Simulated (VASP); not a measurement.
Output of a VASP run:

### OSZICAR
```
       N       E                     dE             d eps       ncg     rms          rms(c)
DAV:   1     0.158596306882E+03    0.15860E+03   -0.11039E+04   320   0.128E+03
DAV:   2     0.578042281733E+01   -0.15282E+03   -0.15092E+03   376   0.340E+02
DAV:   3    -0.470909833401E+01   -0.10490E+02   -0.10474E+02   608   0.697E+01
DAV:   4    -0.494465010656E+01   -0.23555E+00   -0.23551E+00   432   0.100E+01
DAV:   5    -0.495887964498E+01   -0.14230E-01   -0.14229E-01   544   0.142E+00    0.537E+00
DAV:   6    -0.365226122310E+01    0.13066E+01   -0.40245E+00   392   0.874E+00    0.485E+00
DAV:   7    -0.358310207687E+01    0.69159E-01   -0.10090E+00   400   0.385E+00    0.366E+00
DAV:   8    -0.360424229589E+01   -0.21140E-01   -0.20467E-01   368   0.215E+00    0.534E-01
DAV:   9    -0.359977251923E+01    0.44698E-02   -0.58375E-02   408   0.900E-01    0.468E-01
DAV:  10    -0.360464222082E+01   -0.48697E-02   -0.71543E-03   328   0.470E-01    0.798E-02
DAV:  11    -0.360502010662E+01   -0.37789E-03   -0.15756E-03   440   0.171E-01    0.517E-02
DAV:  12    -0.360531489766E+01   -0.29479E-03   -0.79266E-04   328   0.116E-01    0.314E-02
DAV:  13    -0.360532594208E+01   -0.11044E-04   -0.73255E-05   464   0.305E-02    0.428E-03
DAV:  14    -0.360532778526E+01   -0.18432E-05   -0.50118E-06   400   0.111E-02    0.296E-03
DAV:  15    -0.360532816502E+01   -0.37976E-06   -0.83693E-07   352   0.423E-03    0.160E-03
DAV:  16    -0.360532822743E+01   -0.62406E-07   -0.13276E-07   296   0.168E-03
   1 F= -.36053282E+01 E0= -.36053282E+01  d E =-.997391E-12
```

File OUTCAR:
```
------------------------ aborting loop because EDIFF is reached ----------------------------------------
  FORCE on cell =-STRESS in cart. coord.  units (eV):
  Direction    XX          YY          ZZ          XY          YZ          ZX
  --------------------------------------------------------------------------------------
  Total        0.0278464      0.0278464      0.0278464      0.0000000     -0.0000000      0.0000000
  in kB        0.4442344      0.4442344      0.4442344      0.0000000     -0.0000000      0.0000000
  external PRESSURE =       0.4442344 kB  Pullay stress =       0.0000000 kB
  volume of cell :      100.43
      direct lattice vectors                 reciprocal lattice vectors
     0.000000000  3.689314215  3.689314215    -0.135526543  0.135526543  0.135526543
     3.689314215  0.000000000  3.689314215     0.135526543 -0.135526543  0.135526543
     3.689314215  3.689314215  0.000000000     0.135526543  0.135526543 -0.135526543
  FREE ENERGIE OF THE ION-ELECTRON SYSTEM (eV)
  ---------------------------------------------------
  free  energy   TOTEN  =        -3.6053282274 eV

  energy  without entropy=       -3.6053282274  energy(sigma->0) =       -3.60532823
```
(Selected blocks of OUTCAR.)

### POSCAR
```
K2S
1
    0.0000000000     3.6893142148     3.6893142148
    3.6893142148     0.0000000000     3.6893142148
    3.6893142148     3.6893142148     0.0000000000
K S
2 1
Direct
  0.2500000000   0.2500000000   0.2500000000
  0.7500000000   0.7500000000   0.7500000000
  0.0000000000   1.0000000000   0.0000000000
```

Q: Reconstruct the remaining input files.

A: One answer among several that fit: the input of the run itself, vdW-DF-cx, plane waves, VASP's PBE PAW potentials (set 64).

### KPOINTS
```
Automatic mesh
0
Gamma
5 5 5
0 0 0
```

### INCAR
```
AGGAC = 0.0
ALGO = Normal
EDIFF = 1E-7
ENCUT = 520
GGA = CX
ISIF = 2
ISMEAR = 0
LASPH = .TRUE.
LCHARG = .FALSE.
LREAL = .FALSE.
LUSE_VDW = .TRUE.
LWAVE = .FALSE.
NELM = 100
PREC = Accurate
SIGMA = 0.05
SYSTEM = K2S
```

POTCAR, in this order: K_sv S (PBE.64 set). Program: vasp_std.

The compound is K2S in the antifluorite structure. It was relaxed first.
